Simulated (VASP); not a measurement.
# InSb (F-43m) under a change of volume

How do the elastic response and the band edges of InSb follow a change of volume?

Main program and level: VASP 6.6.1; PBEsol; plane waves and PAW (In_d, Sb), in the first sound run; inputs show where later runs differ.

## Step 1: Starting point

Symmetry: F-43m, No. 216, cubic system. Conventional cell: a = 6.479 Å, b = 6.479 Å, c = 6.479 Å, α = 90.00°, β = 90.00°, γ = 90.00°. Nearest to In lie 4 Sb at 2.81 Å. Nearest to Sb lie 4 In at 2.81 Å. Farther neighbours are not listed.

## Step 2: Relax the crystal, PBEsol

The series starts from the cell that this level prefers, so that zero strain is near zero stress.

This step took 2 runs in a row; the last is shown.

Level: PBEsol; plane waves and PAW (In_d, Sb).

Contents of INCAR:

```
SYSTEM = InSb
PREC = Accurate
ENCUT = 450
EDIFF = 1E-07
NELM = 120
ISMEAR = 0
SIGMA = 0.02
LREAL = .FALSE.
ALGO = Normal
GGA = PS
NBANDS = 15
LASPH = .TRUE.
LORBIT = 11
LWAVE = .FALSE.
LCHARG = .FALSE.
KPAR = 16
IBRION = 2
NSW = 40
ISIF = 3
EDIFFG = -0.005
POTIM = 0.4
```

Contents of POSCAR:

```
InSb
1.0
    0.0000000000      3.2608859926      3.2608859926
    3.2608859926      0.0000000000      3.2608859926
    3.2608859926      3.2608859926      0.0000000000
In Sb
1 1
Direct
    0.0000000000      0.0000000000      0.0000000000
    0.2500000000      0.2500000000      0.2500000000
```

Contents of KPOINTS:

```
Automatic mesh
0
Gamma
8 8 8
0 0 0
```

PAW data sets: In_d and Sb (PBE family, release 64).

On the command line:

```bash
$ mpirun -np 16 vasp_std
```

Log:

```text
[banner, memory and clock lines left out]
running   16 mpi-ranks, on    1 nodes
[...]
|                                                                             |
|           W    W    AA    RRRRR   N    N  II  N    N   GGGG   !!!           |
|           W    W   A  A   R    R  NN   N  II  NN   N  G    G  !!!           |
|           W    W  A    A  R    R  N N  N  II  N N  N  G       !!!           |
|           W WW W  AAAAAA  RRRRR   N  N N  II  N  N N  G  GGG   !            |
|           WW  WW  A    A  R   R   N   NN  II  N   NN  G    G                |
|           W    W  A    A  R    R  N    N  II  N    N   GGGG   !!!           |
|                                                                             |
|     For optimal performance we recommend to set                             |
|       NCORE = 2 up to number-of-cores-per-socket                            |
|     NCORE specifies how many cores store one orbital (NPAR=cpu/NCORE).      |
|     This setting can greatly improve the performance of VASP for DFT.       |
[...]
|     You enforced a specific xc type in the INCAR file but a different       |
|     [... a line on the potential file left out ...]
|     I HOPE YOU KNOW WHAT YOU ARE DOING!                                     |
|                                                                             |

 LDA part: xc-table for (Slater+PW92), standard interpolation
 POSCAR, INCAR and KPOINTS ok, starting setup
[...]
entering main loop
       N       E                     dE             d eps       ncg     rms          rms(c)
DAV:   1     0.109302008138E+03    0.10930E+03   -0.73916E+03   870   0.106E+03
DAV:   2    -0.525982121484E+00   -0.10983E+03   -0.10683E+03   919   0.277E+02
DAV:   3    -0.763874222157E+01   -0.71128E+01   -0.70817E+01  1108   0.755E+01
DAV:   4    -0.782722606881E+01   -0.18848E+00   -0.18838E+00  1080   0.143E+01
[...]
DAV:  11    -0.769585218264E+01   -0.21065E-04   -0.36290E-05   975   0.516E-02    0.226E-02
DAV:  12    -0.769585279660E+01   -0.61397E-06   -0.13049E-06  1070   0.963E-03    0.597E-03
DAV:  13    -0.769585275064E+01    0.45963E-07   -0.60730E-07  1024   0.604E-03
   1 F= -.76958528E+01 E0= -.76958226E+01  d E =-.769585E+01
[...]
reached required accuracy - stopping structural energy minimisation
```

Wall time 5.8 s (16 MPI ranks of Intel Xeon 6975P-C (Granite Rapids), shared host); peak memory 3.1 GiB; 57 s of CPU time.

Lines that name or quote the potential files are left out of all logs, and their timing lines are given in words.

OUTCAR, selected parts (step 2):

```text
  Total       -0.0015933     -0.0015933     -0.0015933     -0.0000000      0.0000000     -0.0000000
  in kB       -0.0368094     -0.0368094     -0.0368094     -0.0000000      0.0000000     -0.0000000
  external PRESSURE =      -0.0368094 kB  Pullay stress =       0.0000000 kB

 POSITION                                       TOTAL-FORCE (eV/Angst)
 -----------------------------------------------------------------------------------
      0.00000      0.00000      0.00000        -0.000000     -0.000000      0.000000
      1.63044      1.63044      1.63044         0.000000      0.000000     -0.000000
 -----------------------------------------------------------------------------------
    total drift:                               -0.000000     -0.000000     -0.000000

  FREE ENERGIE OF THE ION-ELECTRON SYSTEM (eV)
  ---------------------------------------------------
  free  energy   TOTEN  =        -7.6958527506 eV

  energy  without entropy=       -7.6957924919  energy(sigma->0) =       -7.69582262

 reached required accuracy - stopping structural energy minimisation

[... 3 further parts left out ...]
[key lines of the parts left out:]
E-fermi :   4.7638
```

Numbers from this step:

- energy(sigma→0) of the program: -7.6958 eV
- stress, compression positive: xx, yy, zz 0.00, 0.00, 0.00 GPa
- volume: 69.348 Å³
- ionic steps: 1

## Step 3: Relax at fixed volume, PBEsol

One member in full: the volume is scaled by 0.955, and the cell is held.

Level: PBEsol; plane waves and PAW (In_d, Sb).

INCAR: that of step 2 with these lines changed.

```diff
@@ -15,7 +15,8 @@
 LCHARG = .FALSE.
-KPAR = 16
+KPAR = 4
 IBRION = 2
 NSW = 40
-ISIF = 3
-EDIFFG = -0.005
+ISIF = 2
+EDIFFG = -0.004
 POTIM = 0.4
+MAXMIX = 40
```

Contents of POSCAR:

```
InSb
1.0
    0.0000000000      3.2112200918      3.2112200918
    3.2112200918      0.0000000000      3.2112200918
    3.2112200918      3.2112200918      0.0000000000
In Sb
1 1
Direct
    0.0000000000      0.0000000000      0.0000000000
    0.2500000000      0.2500000000      0.2500000000
```

KPOINTS is that of step 2.

On the command line:

```bash
$ mpirun -np 4 vasp_std
```

Log:

```text
[banner, memory and clock lines left out]
running    4 mpi-ranks, on    1 nodes
[...]
[... a notice as in an earlier step ...]

 LDA part: xc-table for (Slater+PW92), standard interpolation
 POSCAR, INCAR and KPOINTS ok, starting setup
[...]
entering main loop
       N       E                     dE             d eps       ncg     rms          rms(c)
DAV:   1     0.105695245410E+03    0.10570E+03   -0.72900E+03   870   0.107E+03
DAV:   2    -0.124317875172E+01   -0.10694E+03   -0.10401E+03   954   0.273E+02
DAV:   3    -0.764320341874E+01   -0.64000E+01   -0.63755E+01  1115   0.721E+01
DAV:   4    -0.781980069750E+01   -0.17660E+00   -0.17652E+00  1124   0.140E+01
[...]
DAV:  12    -0.767523404475E+01   -0.69617E-06   -0.11793E-06  1140   0.659E-03    0.539E-03
DAV:  13    -0.767523383558E+01    0.20917E-06   -0.37078E-07  1024   0.396E-03    0.229E-03
DAV:  14    -0.767523384409E+01   -0.85108E-08   -0.18812E-08   834   0.190E-03
   1 F= -.76752338E+01 E0= -.76752037E+01  d E =-.767523E+01
[...]
reached required accuracy - stopping structural energy minimisation
```

The job ended after 6.6 s (4 MPI ranks; peak memory 0.7 GiB; 17 s of CPU time).

Parts of OUTCAR (step 3):

```text
  Total        0.9124140      0.9124140      0.9124140      0.0000000      0.0000000      0.0000000
  in kB       22.0730483     22.0730483     22.0730483      0.0000000      0.0000000      0.0000000
  external PRESSURE =      22.0730483 kB  Pullay stress =       0.0000000 kB

 POSITION                                       TOTAL-FORCE (eV/Angst)
 -----------------------------------------------------------------------------------
      0.00000      0.00000      0.00000         0.000000      0.000000      0.000000
      1.60561      1.60561      1.60561        -0.000000     -0.000000     -0.000000
 -----------------------------------------------------------------------------------
    total drift:                                0.000000      0.000000      0.000000

  FREE ENERGIE OF THE ION-ELECTRON SYSTEM (eV)
  ---------------------------------------------------
  free  energy   TOTEN  =        -7.6752338441 eV

  energy  without entropy=       -7.6751735854  energy(sigma->0) =       -7.67520371

[... 2 parts as in an earlier step ...]

[... 2 further parts left out ...]
[key lines of the parts left out:]
E-fermi :   5.2527
```

Numbers from this step:

```
energy(sigma→0) of the program : -7.6752 eV
stress, compression positive   : xx, yy, zz 2.21, 2.21, 2.21 GPa
ionic steps                    : 1
```

## Step 4: Band edges, TB-mBJ with spin-orbit coupling

Short lines in KPOINTS_OPT sample the zone centre, for masses, and the other valleys.

Level: TB-mBJ, spin-orbit coupling; plane waves and PAW (In_d, Sb).

TB-mBJ has no energy functional, so the total energy, stress and pressure in this output mean nothing.

Contents of INCAR:

```
SYSTEM = InSb
PREC = Accurate
ENCUT = 450
EDIFF = 1E-06
NELM = 150
ISMEAR = 0
SIGMA = 0.02
LREAL = .FALSE.
ALGO = Normal
METAGGA = MBJ
LASPH = .TRUE.
LNONCOLLINEAR = .TRUE.
MAGMOM = 0 0 0 0 0 0
NBANDS = 28
GGA_COMPAT = .FALSE.
LSORBIT = .TRUE.
LWAVE = .FALSE.
LCHARG = .FALSE.
KPAR = 4
```

POSCAR is that of step 3.

Contents of KPOINTS:

```
Automatic mesh
0
Gamma
6 6 6
0 0 0
```

Contents of KPOINTS_OPT:

```
Line mode
6
Line-mode
Reciprocal
  0.00000000   0.00000000   0.00000000
  0.02555408   0.02555408   0.00000000

  0.00000000   0.00000000   0.00000000
 -0.00000000  -0.02555408  -0.02555408

  0.31000000   0.31000000   0.00000000
  0.50000000   0.50000000   0.00000000

  0.00000000   0.31000000   0.31000000
  0.00000000   0.50000000   0.50000000

  0.45000000   0.45000000   0.45000000
  0.50000000   0.50000000   0.50000000

  0.45000000   0.00000000   0.00000000
  0.50000000   0.00000000   0.00000000

  0.42500000   0.42500000   0.00000000
  0.42500000   0.45055408   0.02555408

  0.50000000   0.50000000   0.50000000
  0.48193054   0.51806946   0.50000000
```

On the command line:

```bash
$ mpirun -np 4 vasp_ncl
```

Log:

```text
[banner, memory and clock lines left out]
running    4 mpi-ranks, on    1 nodes
[...]
[... a notice as in an earlier step ...]

 LDA part: xc-table for (None), standard interpolation
 POSCAR, INCAR and KPOINTS ok, starting setup
[...]
entering main loop
       N       E                     dE             d eps       ncg     rms          rms(c)
DAV:   1     0.733775351937E+03    0.73378E+03   -0.70420E+03  1232   0.119E+03
DAV:   2     0.600196652131E+03   -0.13358E+03   -0.12939E+03  1272   0.317E+02
DAV:   3     0.588213032652E+03   -0.11984E+02   -0.11793E+02  1532   0.113E+02
DAV:   4     0.587744012935E+03   -0.46902E+00   -0.46812E+00  1540   0.241E+01
[...]
DAV:  32     0.589379365711E+03    0.16215E-05   -0.10585E-09   652   0.289E-04    0.860E-05
DAV:  33     0.589379348437E+03   -0.17274E-04   -0.93247E-10   652   0.273E-04    0.130E-04
DAV:  34     0.589379349295E+03    0.85832E-06   -0.63870E-10   652   0.224E-04
   1 F= 0.58937935E+03 E0= 0.58937935E+03  d E =-.715530E-18  mag=     0.0000     0.0000     0.0000
 Start KPOINTS_OPT (optional k-point list driver)
k-point batch [1-22\48]
       N       E                     dE             ncg
DAV:   1     0.146115377495E+04   -0.27042E+04     1232
DAV:   2    -0.148630542375E+04   -0.29475E+04     1292
DAV:   3    -0.180553651507E+04   -0.31923E+03     1544
DAV:   4    -0.182001480375E+04   -0.14478E+02     1544
[...]
DAV:   8    -0.182110200422E+04   -0.21174E-04     1852
DAV:   9    -0.182110200529E+04   -0.10703E-05     1064
DAV:  10    -0.182110200546E+04   -0.16926E-06      892
[...]
k-point batch [45-48\48]
       N       E                     dE             ncg
DAV:   1     0.811442684890E+04   -0.14541E+04      224
DAV:   2     0.757954534342E+04   -0.53488E+03      232
DAV:   3     0.752450143406E+04   -0.55044E+02      280
DAV:   4     0.752231054581E+04   -0.21909E+01      256
DAV:   5     0.752207786564E+04   -0.23268E+00      448
DAV:   6     0.752207677510E+04   -0.10905E-02      272
DAV:   7     0.752207671596E+04   -0.59141E-04      408
DAV:   8     0.752207671375E+04   -0.22067E-05      360
DAV:   9     0.752207671371E+04   -0.38632E-07      164
```

Run time: 95 s. Hardware: 4 MPI ranks; peak memory 1.6 GiB.

From OUTCAR (step 4):

```text
  LATTYP: Found a face centered cubic cell.
 ALAT       =     6.4224401836

 Subroutine GETGRP returns: Found 24 space group operations
 (whereof 24 operations were pure point group operations)

The static configuration has the point symmetry T_d .

 Found     22 irreducible k-points:

   k-points           NKPTS =     22   k-points in BZ     NKDIM =     22   number of bands    NBANDS=     28

   dimension x,y,z NGX =    32 NGY =   32 NGZ =   32
   dimension x,y,z NGXF=    64 NGYF=   64 NGZF=   64

   ENCUT  =  450.0 eV  33.07 Ry    5.75 a.u.   7.86  7.86  7.86*2*pi/ulx,y,z

   NELECT =      18.0000    total number of electrons

 E-fermi :   5.6935

 k-point     1 :       0.0000    0.0000    0.0000
  band No.  band energies     occupation
    ...
     14       4.8719      1.00000
     15       5.5793      1.00000
     16       5.5793      1.00000
     17       5.5793      1.00000
     18       5.5793      1.00000
     19       6.0171      0.00000
     20       6.0171      0.00000
     21       8.3540      0.00000
     22       8.3540      0.00000
     23       8.7317      0.00000
    ...

 k-point     2 :       0.1667    0.0000    0.0000
  band No.  band energies     occupation
    ...
     14       3.1228      1.00000
     15       4.8000      1.00000
     16       4.8000      1.00000
     17       5.2446      1.00000
     18       5.2520      1.00000
     19       6.9036      0.00000
     20       6.9036      0.00000
     21       8.9333      0.00000
     22       8.9333      0.00000
     23       9.1766      0.00000
    ...

  Total      -45.6462132    -45.6462132    -45.6462132      0.0000000      0.0000000     -0.0000000
  in kB    -1104.2696199  -1104.2696199  -1104.2696199      0.0000000      0.0000000     -0.0000000
  external PRESSURE =   -1104.2696199 kB  Pullay stress =       0.0000000 kB

 POSITION                                       TOTAL-FORCE (eV/Angst)
 -----------------------------------------------------------------------------------
      0.00000      0.00000      0.00000        -0.000000     -0.000000     -0.000000
      1.60561      1.60561      1.60561         0.000000      0.000000      0.000000
 -----------------------------------------------------------------------------------
    total drift:                                0.000000      0.000000      0.000000

  FREE ENERGIE OF THE ION-ELECTRON SYSTEM (eV)
  ---------------------------------------------------
  free  energy   TOTEN  =       589.3793492952 eV

  energy  without entropy=      589.3793492952  energy(sigma->0) =      589.37934930

 Spin-Orbit-Coupling matrix elements
 Ion:    1  E_soc:     -0.0706784
 Ion:    2  E_soc:     -0.1221951

[... 1 part as in an earlier step ...]

[... 7 further parts left out ...]
```

## Step 5: Band edges, r2SCAN

Short lines in KPOINTS_OPT sample the zone centre, for masses, and the other valleys.

Level: r2SCAN; plane waves and PAW (In_d, Sb).

Contents of INCAR:

```
SYSTEM = InSb
PREC = Accurate
ENCUT = 450
EDIFF = 1E-06
NELM = 100
ISMEAR = 0
SIGMA = 0.02
LREAL = .FALSE.
ALGO = Normal
METAGGA = R2SCAN
LASPH = .TRUE.
NBANDS = 14
LWAVE = .FALSE.
LCHARG = .FALSE.
KPAR = 4
```

POSCAR is that of step 4.

KPOINTS is that of step 4.

KPOINTS_OPT is that of step 4.

On the command line:

```bash
$ mpirun -np 4 vasp_std
```

Log:

```text
[... set-up lines as in an earlier step ...]
 entering main loop
       N       E                     dE             d eps       ncg     rms          rms(c)
DAV:   1     0.681132510352E+02    0.68113E+02   -0.75199E+03   448   0.119E+03
DAV:   2    -0.442302559861E+02   -0.11234E+03   -0.10940E+03   472   0.290E+02
DAV:   3    -0.515736239232E+02   -0.73434E+01   -0.73152E+01   598   0.840E+01
DAV:   4    -0.517689211194E+02   -0.19530E+00   -0.19524E+00   542   0.155E+01
[...]
DAV:  12    -0.487083454336E+02    0.68010E-05   -0.58078E-06   562   0.400E-02    0.132E-02
DAV:  13    -0.487083443844E+02    0.10491E-05   -0.64208E-06   520   0.414E-02    0.147E-02
DAV:  14    -0.487083440072E+02    0.37720E-06   -0.23733E-07   266   0.603E-03
   1 F= -.48708344E+02 E0= -.48708344E+02  d E =-.628262E-23
 Start KPOINTS_OPT (optional k-point list driver)
k-point batch [1-16\48]
       N       E                     dE             ncg
DAV:   1     0.633268851818E+03   -0.17003E+04      448
DAV:   2    -0.120957435692E+04   -0.18428E+04      460
DAV:   3    -0.134183963729E+04   -0.13227E+03      586
DAV:   4    -0.134562060223E+04   -0.37810E+01      544
DAV:   5    -0.134575050025E+04   -0.12990E+00      612
DAV:   6    -0.134575361435E+04   -0.31141E-02      566
DAV:   7    -0.134575376325E+04   -0.14891E-03      714
DAV:   8    -0.134575376432E+04   -0.10686E-05      296
DAV:   9    -0.134575376447E+04   -0.14725E-06      248
[...]
k-point batch [33-48\48]
       N       E                     dE             ncg
DAV:   1     0.373324289916E+03   -0.69212E+04      454
DAV:   2    -0.139473190414E+04   -0.17681E+04      472
DAV:   3    -0.151122273696E+04   -0.11649E+03      568
DAV:   4    -0.151444705749E+04   -0.32243E+01      658
DAV:   6    -0.151460390354E+04   -0.39015E-02      654
DAV:   7    -0.151460406398E+04   -0.16045E-03      716
DAV:   8    -0.151460406629E+04   -0.23044E-05      518
DAV:   9    -0.151460406644E+04   -0.15271E-06      446
```

It took 15 s on 4 MPI ranks; peak memory 0.75 GiB.

From OUTCAR (step 5):

```text
  Total        1.3081812      1.3081812      1.3081812      0.0000000      0.0000000     -0.0000000
  in kB       31.6474171     31.6474171     31.6474171      0.0000000      0.0000000     -0.0000000
  external PRESSURE =      31.6474171 kB  Pullay stress =       0.0000000 kB

  FREE ENERGIE OF THE ION-ELECTRON SYSTEM (eV)
  ---------------------------------------------------
  free  energy   TOTEN  =       -48.7083440072 eV

  energy  without entropy=      -48.7083440072  energy(sigma->0) =      -48.70834401

[... 2 parts as in an earlier step ...]

[... 2 further parts left out ...]
[key lines of the parts left out:]
E-fermi :   5.3490
```

Numbers from this step:

| Property | Result |
| --- | --- |
| energy(sigma→0) of the program | -48.7083 eV |
| stress, compression positive | xx, yy, zz 3.16, 3.16, 3.16 GPa |

The run ends at a pressure of 3.16 GPa.

[end of part 1 of 2]

[Lines on the potential files, build, host, timing and source positions are cut from VASP's logs without a mark.]

[Logs are printed without paths, hosts, clocks, repeated set-up lines and the standing remarks that a program may print on its own settings, such as how far it seeks lower states.]

[Hosts, paths, dates, database ids (printed as entryN), source tags and the programs' standing remarks are cut or masked in the printed files.]

[In band tables of VASP the shares of atoms and orbitals are scaled to a sum of 1 inside the atoms' spheres.]
